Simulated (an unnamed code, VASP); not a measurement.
**One calculation of FeCuNi2, two programs**

File INCAR:

```
  PREC = Accurate
  ENCUT = 520
  EDIFF = 1E-6
  ISMEAR = -1
  SIGMA = 0.1
  LREAL = F
  LASPH = T
  NELM = 80
  ALGO = Normal
  ISIF = 2
  LWAVE = F
  LCHARG = F
  METAGGA = R2SCAN
  LMIXTAU = T
  NBANDS = 28
```

The input KPOINTS:

```
regular mesh
0
Gamma
  10 10 10
```

File POSCAR:

```
FeCuNi2
1.0
    0.8086460000     -3.0790790000      0.0000000000
    0.0000000000      1.6457220000     -2.7251190000
    5.4578090000      3.0790790000      0.0000000000
Cu Fe Ni
1 1 2
Direct
    0.0000000000      0.0000000000      0.0000000000
    0.5000000000      0.5000000000      0.5000000000
    0.1111000000      0.8889000000      0.3333000000
    0.8889000000      0.1111000000      0.6667000000
```

Input for the unnamed code:

```yaml
crystal:
  lattice:
    - [0.808646, -3.079079, 0.0]
    - [0.0, 1.645722, -2.725119]
    - [5.457809, 3.079079, 0.0]
  atoms:
    - { symbol: Cu, position: [0.0, 0.0, 0.0] }
    - { symbol: Fe, position: [0.5, 0.5, 0.5] }
    - { symbol: Ni, position: [0.1111, 0.8889, 0.3333] }
    - { symbol: Ni, position: [0.8889, 0.1111, 0.6667] }
  symmetry: { tolerance: 0.0003 }
kpoints:
  mp_grid: { grid: [10, 10, 10], shift: [0, 0, 0] }
magnetization:
  spin_polarized: false
scf:
  occupations: { method: fermi_dirac }
  lower_state_search: "off"
  max_iter: 200
hamiltonian:
  pseudopotentials: { kind: paw }
  xc: r2scan
basis:
  ecutwfc: 500
  fft_grid_basis: typed
output:
  forces: true
  stress: true
  eigenvalues: true
  bader: true
  populations: true
  elf: true
  write_potential: true
  volumetric_format: npy
  dos:
    e_range: [-12, 8]
    de: 0.05
    projected: { site_lists: { Cu: [Cu], Fe: [Fe], Ni: [Ni] } }
checkpoint:
  read: saved_state
```

Alike in both runs: task single point; functional r2SCAN; k mesh 10 × 10 × 10; no spin polarisation.

|  | VASP | unnamed code |
| --- | --- | --- |
| version | VASP 6.6.1 | unnamed code |
| potentials or method | VASP PAW PBE potentials, release 64 (Cu, Fe, Ni) | PAW plane waves |
| plane-wave cutoff (eV) | 520 | 500 |
| occupations | fermi-dirac, width 0.1 eV | fermi-dirac |
| valence electrons in the cell | 39 | 71 |

|  | VASP | unnamed code | unnamed code less VASP |
| --- | --- | --- | --- |
| rms of the force components (eV/Å) | 0.387 | 0.398 | +0.0111 |

Atom by atom the forces differ by 0.011 eV/Å (rms over components). The two sets of potentials don't hold the same shells in valence. The unnamed code warned: «structure_snapped_to_symmetry».

Caveats: the PAW data sets were made with another functional, which shifts forces and pressure a little (VASP). Spin polarisation is off, so any magnetic state and its effect on volume and gap are missing.
